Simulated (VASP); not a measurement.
Level of theory: PBE GGA, VASP's PBE PAW potentials (set 64) (plane waves; VASP 6.6.1).

VASP ran on this input.

File POSCAR:
```
CdSe
1
    0.0000000000     2.7919734445     2.7919734445
    2.7919734445     0.0000000000     2.7919734445
    2.7919734445     2.7919734445    -0.0000000000
Cd Se
1 1
Direct
  1.0000000000   1.0000000000   0.0000000000
  0.2500000000   0.2500000000   0.2500000000
```

### KPOINTS
```
Automatic mesh
0
Gamma
8 8 8
0 0 0
```

### INCAR
```
SYSTEM = CdSe
PREC = Accurate
ENCUT = 500
EDIFF = 1E-6
NELM = 100
ALGO = Normal
LREAL = .FALSE.
LASPH = .TRUE.
ISMEAR = 0
SIGMA = 0.05
GGA = PE
LMAXMIX = 4
LWAVE = .FALSE.
LCHARG = .FALSE.
IBRION = 2
ISIF = 3
NSW = 40
EDIFFG = -0.02
PSTRESS = 300
```

POTCAR, in this order: Cd Se (PBE.64 set). Program: vasp_std.

Problem. Estimate the energy per atom (σ→0) without the pressure-volume term, and the band gap (on the k-mesh).

Solution. 
The energy per atom (σ→0) is -2.187 eV/atom. The band gap (on the k-mesh) is 1.11 eV.

### OSZICAR
```
...
DAV:   7    -0.437528688235E+01    0.31574E-01   -0.26185E-01   794   0.432E+00    0.257E+00
DAV:   8    -0.437435514831E+01    0.93173E-03   -0.30831E-02   814   0.287E+00    0.358E-01
DAV:   9    -0.437422895681E+01    0.12619E-03   -0.34275E-03   819   0.919E-01    0.127E-01
DAV:  10    -0.437428541003E+01   -0.56453E-04   -0.24537E-04   824   0.261E-01    0.517E-02
DAV:  11    -0.437430967801E+01   -0.24268E-04   -0.46732E-05   789   0.592E-02    0.134E-02
DAV:  12    -0.437431074991E+01   -0.10719E-05   -0.24533E-06   782   0.196E-02    0.741E-03
DAV:  13    -0.437431087451E+01   -0.12460E-06   -0.68347E-07   557   0.120E-02
   1 F= 0.37760064E+01 E0= 0.37760064E+01  d E =0.377601E+01
```

The compound is CdSe in the zinc blende structure, whereas wurtzite is the usual form at ambient pressure and denser, six-coordinate forms take over well below 30 GPa, so this cell is hypothetical at its pressure. F and E0 in the last line of OSZICAR include the pressure-volume term. It was relaxed first under an external pressure of 30 GPa.
